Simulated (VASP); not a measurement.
Method: PBE GGA with D3 dispersion (Becke-Johnson damping), VASP's PBE PAW potentials (set 64) (plane waves; VASP).

VASP ran on this input.

### POSCAR
```
WS2 bilayer
1
    3.1599085428    -0.0000000000    -0.0000000000
   -1.5799542714     2.7365610493     0.0000000000
    0.0000000000    -0.0000000000    25.1554149066
W S
2 4
Direct
  0.6666670000   0.3333330000   0.3784285006
  0.3333330000   0.6666670000   0.6215714994
  0.3333330000   0.6666670000   0.4410220038
  0.3333330000   0.6666670000   0.3157881722
  0.6666670000   0.3333330000   0.6842118278
  0.6666670000   0.3333330000   0.5589779962
```

File KPOINTS:
```
kpoints
0
G
12 12 1
0 0 0
```

**KPOINTS_OPT**
```
k-points along high-symmetry lines
15
Line-mode
Reciprocal
  0.000000   0.000000   0.000000 ! GAMMA
  0.500000   0.000000   0.000000 ! M

  0.500000   0.000000   0.000000 ! M
  0.333333   0.333333   0.000000 ! K

  0.333333   0.333333   0.000000 ! K
  0.000000   0.000000   0.000000 ! GAMMA
```

### INCAR
```
ALGO=Normal
DIPOL=0.5 0.5 0.5
EDIFF=1E-6
EFIELD=-0.1
ENCUT=400
GGA=PE
IDIPOL=3
ISIF=2
ISMEAR=0
ISYM=0
IVDW=12
LASPH=.True.
LCHARG=.False.
LDIPOL=.True.
LMAXMIX=6
LORBIT=11
LREAL=.False.
LVHAR=.True.
LWAVE=.False.
NELM=100
PREC=Accurate
SIGMA=0.05
SYSTEM=WS2 bilayer
```

POTCAR, in this order: W_sv S (PBE.64 set). Program: vasp_std.

The run wrote:

**OSZICAR**
```
       N       E                     dE             d eps       ncg     rms          rms(c)
DAV:   1     0.438978024099E+03    0.43898E+03   -0.25435E+04  5652   0.122E+03
DAV:   2    -0.177106169541E+02   -0.45669E+03   -0.44749E+03  5845   0.340E+02
DAV:   3    -0.489605178239E+02   -0.31250E+02   -0.30993E+02  5747   0.878E+01
DAV:   4    -0.499865810321E+02   -0.10261E+01   -0.10230E+01  6097   0.166E+01
DAV:   5    -0.500157385332E+02   -0.29158E-01   -0.29142E-01  5915   0.288E+00    0.381E+01
DAV:   6    -0.476191873780E+02    0.23966E+01   -0.14141E+01  5366   0.220E+01    0.169E+01
DAV:   7    -0.474015037451E+02    0.21768E+00   -0.39965E+00  5375   0.928E+00    0.601E+00
DAV:   8    -0.472774516751E+02    0.12405E+00   -0.63586E-01  6197   0.471E+00    0.201E+00
DAV:   9    -0.472787050130E+02   -0.12533E-02   -0.71981E-02  6264   0.138E+00    0.106E+00
DAV:  10    -0.472753212336E+02    0.33838E-02   -0.33563E-02  5721   0.114E+00    0.354E-01
DAV:  11    -0.472748361205E+02    0.48511E-03   -0.25496E-03  5752   0.312E-01    0.807E-02
DAV:  12    -0.472747831324E+02    0.52988E-04   -0.28145E-04  5865   0.806E-02    0.470E-02
DAV:  13    -0.472747551644E+02    0.27968E-04   -0.12486E-04  5600   0.454E-02    0.253E-02
DAV:  14    -0.472747797692E+02   -0.24605E-04   -0.24212E-05  5798   0.233E-02    0.109E-02
DAV:  15    -0.472748273846E+02   -0.47615E-04   -0.10256E-05  5103   0.171E-02    0.126E-02
DAV:  16    -0.472748955524E+02   -0.68168E-04   -0.23269E-05  4976   0.151E-02    0.587E-03
DAV:  17    -0.472749187645E+02   -0.23212E-04   -0.40229E-06  4826   0.665E-03    0.238E-03
DAV:  18    -0.472749393974E+02   -0.20633E-04   -0.13914E-06  4026   0.376E-03    0.173E-03
DAV:  19    -0.472749556925E+02   -0.16295E-04   -0.38699E-06  4326   0.495E-03    0.172E-03
DAV:  20    -0.472749653084E+02   -0.96159E-05   -0.19184E-07  3848   0.190E-03    0.735E-04
DAV:  21    -0.472749798822E+02   -0.14574E-04   -0.51278E-07  3958   0.207E-03    0.844E-04
DAV:  22    -0.472749862341E+02   -0.63519E-05   -0.16449E-07  3852   0.107E-03    0.542E-04
DAV:  23    -0.472749910532E+02   -0.48191E-05   -0.23480E-07  3809   0.107E-03    0.448E-04
DAV:  24    -0.472749930208E+02   -0.19676E-05   -0.10766E-07  3561   0.731E-04    0.123E-04
DAV:  25    -0.472749932558E+02   -0.23501E-06   -0.17215E-08  3379   0.343E-04
   1 F= -.49482574E+02 E0= -.49482574E+02  d E =-.354583E-27
       N       E                     dE             ncg
```

### OUTCAR
```
------------------------ aborting loop because EDIFF is reached ----------------------------------------
 Edisp (eV)   -2.20758
  FORCE on cell =-STRESS in cart. coord.  units (eV):
  Direction    XX          YY          ZZ          XY          YZ          ZX
  --------------------------------------------------------------------------------------
  Total      -0.24293    -0.24288    -0.18546     0.00005     0.00000    -0.00000
  in kB      -1.78929    -1.78888    -1.36596     0.00034     0.00001    -0.00001
  external pressure =       -1.65 kB  Pullay stress =        0.00 kB
  volume of cell :      217.53
      direct lattice vectors                 reciprocal lattice vectors
     3.159908543  0.000000000  0.000000000     0.316464855  0.182711071  0.000000000
    -1.579954271  2.736561049  0.000000000     0.000000000  0.365422142  0.000000000
     0.000000000  0.000000000 25.155414907     0.000000000  0.000000000  0.039752872
 POSITION                                       TOTAL-FORCE (eV/Angst)
 -----------------------------------------------------------------------------------
      1.57996      0.91219      9.51953        -0.000067      0.000039      0.007741
     -0.00000      1.82437     15.63589         0.000067     -0.000039     -0.019292
     -0.00000      1.82437     11.09409         0.000034     -0.000019      0.001943
     -0.00000      1.82437      7.94378         0.000033     -0.000019      0.005973
      1.57996      0.91219     17.21163        -0.000033      0.000019     -0.001333
      1.57996      0.91219     14.06132        -0.000034      0.000019      0.004968
 -----------------------------------------------------------------------------------
    total drift:                                0.000000      0.000001      0.000074
  FREE ENERGIE OF THE ION-ELECTRON SYSTEM (eV)
  ---------------------------------------------------
  free  energy   TOTEN  =       -49.4825742339 eV

  energy  without entropy=      -49.4825742339  energy(sigma->0) =      -49.48257423

 total charge

# of ion       s       p       d       tot
------------------------------------------
    1        2.320   6.329   3.379  12.029
    2        2.320   6.329   3.379  12.029
    3        1.361   2.362   0.000   3.723
    4        1.358   2.365   0.000   3.723
    5        1.359   2.363   0.000   3.722
    6        1.360   2.365   0.000   3.725
--------------------------------------------------
tot         10.079  22.113   6.758  38.950
```
(Selected blocks of OUTCAR.)

The cell holds a wide vacuum, so values per volume refer to the whole cell. The sign of EFIELD follows VASP, where electrons move along the field's direction.

The cell is a sheet with vacuum, built from a generated structure.
